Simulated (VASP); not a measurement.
Computed with LDA (Ceperley-Alder, Perdew-Zunger), VASP's LDA PAW potentials (set 64) (plane waves; VASP).

VASP ran on this input.

### KPOINTS
```
K-points
0
gamma
 6 6 6
```

File POSCAR:
```
SrCl2
1.0
  0.0000000000   3.1272657848   3.1272657848
  3.1272657848   0.0000000000   3.1272657848
  3.1272657848   3.1272657848   0.0000000000
Sr Cl
1 2
Direct
  1.0000000000   0.0000000000   1.0000000000
  0.2500000000   0.2500000000   0.2500000000
  0.7500000000   0.7500000000   0.7500000000
```

**INCAR**
```
ALGO  =  Normal
EDIFF  =  1E-6
EDIFFG  =  -0.02
ENCUT  =  500
IBRION  =  2
ISIF  =  3
ISMEAR  =  0
LASPH  =  T
LCHARG  =  F
LMAXMIX  =  4
LREAL  =  F
LWAVE  =  F
NELM  =  100
NSW  =  40
PREC  =  Accurate
PSTRESS  =  200
SIGMA  =  0.05
SYSTEM  =  SrCl2
```

POTCAR, in this order: Sr_sv Cl (LDA.64 set). Program: vasp_std.

The resulting files:

OSZICAR:
```
       N       E                     dE             d eps       ncg     rms          rms(c)
DAV:   1     0.150708022372E+03    0.15071E+03   -0.12301E+04   512   0.137E+03
DAV:   2    -0.653148882362E+01   -0.15724E+03   -0.15376E+03   696   0.260E+02
DAV:   3    -0.132916234002E+02   -0.67601E+01   -0.67555E+01   712   0.595E+01
DAV:   4    -0.135436319712E+02   -0.25201E+00   -0.25198E+00   888   0.883E+00
DAV:   5    -0.135463632967E+02   -0.27313E-02   -0.27313E-02   712   0.852E-01    0.304E+01
DAV:   6    -0.132542310730E+02    0.29213E+00   -0.51926E-01   624   0.421E+00    0.187E+01
DAV:   7    -0.132022391914E+02    0.51992E-01   -0.38650E-01   568   0.399E+00    0.116E+00
DAV:   8    -0.131930221412E+02    0.92171E-02   -0.65672E-02   616   0.157E+00    0.411E-01
DAV:   9    -0.131933084514E+02   -0.28631E-03   -0.18986E-03   712   0.363E-01    0.207E-01
DAV:  10    -0.131933872163E+02   -0.78765E-04   -0.13822E-04   872   0.707E-02    0.496E-02
DAV:  11    -0.131934041728E+02   -0.16956E-04   -0.22623E-05   632   0.396E-02    0.104E-02
DAV:  12    -0.131934040803E+02    0.92467E-07   -0.32235E-06   744   0.134E-02
   1 F= -.55577932E+01 E0= -.55577932E+01  d E =-.555779E+01
```

**OUTCAR**
```
------------------------ aborting loop because EDIFF is reached ----------------------------------------
  FORCE on cell =-STRESS in cart. coord.  units (eV):
  Direction    XX          YY          ZZ          XY          YZ          ZX
  --------------------------------------------------------------------------------------
  Total        7.6172429      7.6172429      7.6172429     -0.0000000      0.0000000     -0.0000000
  in kB      199.5188873    199.5188873    199.5188873     -0.0000000      0.0000000     -0.0000000
  external PRESSURE =      -0.4811127 kB  Pullay stress =     200.0000000 kB
  volume of cell :       61.17
      direct lattice vectors                 reciprocal lattice vectors
     0.000000000  3.127265785  3.127265785    -0.159884076  0.159884076  0.159884076
     3.127265785  0.000000000  3.127265785     0.159884076 -0.159884076  0.159884076
     3.127265785  3.127265785  0.000000000     0.159884076  0.159884076 -0.159884076
 POSITION                                       TOTAL-FORCE (eV/Angst)
 -----------------------------------------------------------------------------------
      0.00000      0.00000      0.00000         0.000000     -0.000000     -0.000000
      1.56363      1.56363      1.56363         0.000000      0.000000     -0.000000
      4.69090      4.69090      4.69090        -0.000000      0.000000      0.000000
 -----------------------------------------------------------------------------------
    total drift:                                0.000000     -0.000000      0.000000
  FREE ENERGIE OF THE ION-ELECTRON SYSTEM (eV)
  ---------------------------------------------------
  free  energy   TOTEN  =       -13.1934040803 eV

  energy  without entropy=      -13.1934040803  energy(sigma->0) =      -13.19340408
  enthalpy is  TOTEN    =        -5.5577931882 eV   P V=        7.6356108921

 reached required accuracy - stopping structural energy minimisation
```
(Selected blocks of OUTCAR.)

OUTCAR:
```
 val. band max:        2.6527710807   @ k =   0.5000   0.5000   0.0000

 cond. band min:       7.3902585548   @ k =   0.5000   0.5000   0.0000


 Fermi energy:         2.9468349068

 k-point     1 :       0.0000    0.0000    0.0000
  band No.  band energies     occupation
      1     -29.3175      2.00000
      2     -11.8843      2.00000
      3     -11.6208      2.00000
      4     -11.6208      2.00000
      5     -11.6208      2.00000
      6     -10.1030      2.00000
      7      -1.0015      2.00000
      8      -1.0015      2.00000
      9      -1.0015      2.00000
     10       2.1545      2.00000
     11       2.1545      2.00000
     12       2.1545      2.00000
     13       7.9371      0.00000
     14       7.9371      0.00000
     15       8.8206      0.00000
     16      11.8890      0.00000

 k-point     2 :       0.1667    0.0000    0.0000
  band No.  band energies     occupation
      1     -29.3111      2.00000
      2     -12.4887      2.00000
      3     -11.6386      2.00000
      4     -11.6386      2.00000
      5     -10.9553      2.00000
      6     -10.1918      2.00000
      7      -0.8263      2.00000
      8      -0.8263      2.00000
      9      -0.5721      2.00000
     10       1.6819      2.00000
     11       1.8729      2.00000
     12       1.8729      2.00000
     13       8.4040      0.00000
     14       8.4040      0.00000
     15       9.4101      0.00000
     16      10.9834      0.00000

 k-point     3 :       0.3333    0.0000    0.0000
  band No.  band energies     occupation
      1     -29.2982      2.00000
      2     -12.9251      2.00000
      3     -11.6736      2.00000
      4     -11.6736      2.00000
      5     -10.9760      2.00000
      6      -9.7172      2.00000
      7      -0.4285      2.00000
      8      -0.4285      2.00000
      9       0.2206      2.00000
     10       0.8593      2.00000
     11       1.3697      2.00000
     12       1.3697      2.00000
     13       8.9875      0.00000
...
```

The compound is SrCl2 in the fluorite structure. It was relaxed first under an external pressure of 20 GPa. Symmetry holds it in the fluorite structure here; real SrCl2 turns to the denser cotunnite structure under pressure, so this is a hypothetical compressed phase.
